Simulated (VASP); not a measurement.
Level of theory: PBEsol GGA, VASP's PBE PAW potentials (set 64) (plane waves; VASP 6.6.1).

Input for VASP

File KPOINTS:
```
K-points
0
Gamma
  7 7 7
0 0 0
```

**POSCAR**
```
Sr
1
    0.0000000000     2.9547327825     2.9547327825
    2.9547327825     0.0000000000     2.9547327825
    2.9547327825     2.9547327825    -0.0000000000
Sr
1
Direct
  0.0000000000   0.0000000000   0.0000000000
```

### INCAR
```
! general
SYSTEM =Sr
PREC   =Accurate
ENCUT  =400
LREAL  =.FALSE.
LASPH  =.TRUE.

! electronic loop
EDIFF  =1E-8
NELM   =100
ALGO   =Normal
LMAXMIX=4

! smearing
ISMEAR =0
SIGMA  =0.05

! functional
GGA    =PS

! ions
IBRION =1
NSW    =30
ISIF   =2
EDIFFG =-0.001

! output
LWAVE  =.FALSE.
LCHARG =.FALSE.
```

POTCAR, in this order: Sr_sv (PBE.64 set). Program: vasp_std.

What VASP printed:

**OSZICAR**
```
       N       E                     dE             d eps       ncg     rms          rms(c)
DAV:   1     0.310239204025E+02    0.31024E+02   -0.44403E+03   360   0.795E+02
DAV:   2    -0.694432435436E+00   -0.31718E+02   -0.31489E+02   426   0.153E+02
DAV:   3    -0.181338992163E+01   -0.11190E+01   -0.11111E+01   520   0.235E+01
DAV:   4    -0.184761939634E+01   -0.34229E-01   -0.34212E-01   540   0.363E+00
DAV:   5    -0.184821331421E+01   -0.59392E-03   -0.59371E-03   556   0.258E-01    0.120E+01
DAV:   6    -0.184414924172E+01    0.40641E-02   -0.55217E-03   443   0.100E+00    0.679E+00
DAV:   7    -0.184159265820E+01    0.25566E-02   -0.11296E-02   590   0.130E+00    0.233E-01
DAV:   8    -0.184157672829E+01    0.15930E-04   -0.77939E-04   462   0.179E-01    0.625E-02
DAV:   9    -0.184159985762E+01   -0.23129E-04   -0.52970E-05   571   0.529E-02    0.351E-02
DAV:  10    -0.184160477981E+01   -0.49222E-05   -0.61234E-06   469   0.213E-02    0.883E-03
DAV:  11    -0.184160424084E+01    0.53897E-06   -0.31697E-07   549   0.473E-03    0.152E-03
DAV:  12    -0.184160394700E+01    0.29383E-06   -0.74041E-08   553   0.126E-03    0.116E-03
DAV:  13    -0.184160394050E+01    0.65007E-08   -0.11172E-09   235   0.290E-04
   1 F= -.18416039E+01 E0= -.18404191E+01  d E =-.184160E+01
```

### OUTCAR
```
------------------------ aborting loop because EDIFF is reached ----------------------------------------
  FORCE on cell =-STRESS in cart. coord.  units (eV):
  Direction    XX          YY          ZZ          XY          YZ          ZX
  --------------------------------------------------------------------------------------
  Total       -0.0069786     -0.0069786     -0.0069786     -0.0000000     -0.0000000      0.0000000
  in kB       -0.2167187     -0.2167187     -0.2167187     -0.0000000     -0.0000000      0.0000000
  external PRESSURE =      -0.2167187 kB  Pullay stress =       0.0000000 kB
  volume of cell :       51.59
      direct lattice vectors                 reciprocal lattice vectors
     0.000000000  2.954732782  2.954732782    -0.169220040  0.169220040  0.169220040
     2.954732782  0.000000000  2.954732782     0.169220040 -0.169220040  0.169220040
     2.954732782  2.954732782  0.000000000     0.169220040  0.169220040 -0.169220040
 POSITION                                       TOTAL-FORCE (eV/Angst)
 -----------------------------------------------------------------------------------
      0.00000      0.00000      0.00000        -0.000000     -0.000000      0.000000
 -----------------------------------------------------------------------------------
    total drift:                               -0.000000      0.000000     -0.000000
  FREE ENERGIE OF THE ION-ELECTRON SYSTEM (eV)
  ---------------------------------------------------
  free  energy   TOTEN  =        -1.8416039405 eV

  energy  without entropy=       -1.8392341772  energy(sigma->0) =       -1.84041906

 reached required accuracy - stopping structural energy minimisation
```
(Selected blocks of OUTCAR.)

File OUTCAR:
```
 val. band max:        1.7299704669   @ k =  -0.2857   0.4286   0.1429

 cond. band min:       1.8033996904   @ k =  -0.4286   0.2857   0.0000


 Fermi energy:         1.7663299360

 k-point     1 :       0.0000    0.0000    0.0000
  band No.  band energies     occupation
      1     -34.6987      2.00000
      2     -16.5859      2.00000
      3     -16.5859      2.00000
      4     -16.5859      2.00000
      5      -2.0414      2.00000
      6       4.1151      0.00000
      7       4.1151      0.00000
      8       4.1151      0.00000
      9       5.6949      0.00000

 k-point     2 :       0.1429    0.0000    0.0000
  band No.  band energies     occupation
      1     -34.6951      2.00000
      2     -16.6343      2.00000
      3     -16.5923      2.00000
      4     -16.5923      2.00000
      5      -1.6965      2.00000
      6       3.6339      0.00000
      7       4.2550      0.00000
      8       4.2550      0.00000
      9       5.5254      0.00000

 k-point     3 :       0.2857    0.0000    0.0000
  band No.  band energies     occupation
      1     -34.6870      2.00000
      2     -16.7405      2.00000
      3     -16.6066      2.00000
      4     -16.6066      2.00000
      5      -0.7756      2.00000
      6       2.7848      0.00000
      7       4.2251      0.00000
      8       4.2251      0.00000
      9       5.7939      0.00000

 k-point     4 :       0.4286    0.0000    0.0000
  band No.  band energies     occupation
      1     -34.6805      2.00000
      2     -16.8233      2.00000
      3     -16.6180      2.00000
      4     -16.6180      2.00000
      5       0.3025      2.00000
      6       2.0465      0.00000
      7       3.9857      0.00000
      8       3.9857      0.00000
      9       6.6370      0.00000

 k-point     5 :       0.1429    0.1429    0.0000
  band No.  band energies     occupation
      1     -34.6939      2.00000
      2     -16.6329      2.00000
      3     -16.6030      2.00000
...
```

The crystal is Sr in the fcc structure, a metal. The small gap between the printed band edges is an artefact of the coarse 7 × 7 × 7 mesh, which misses the places where the bands cross the Fermi level. It was relaxed first, which changed the volume by -8 %. The start is the result of an earlier pass.
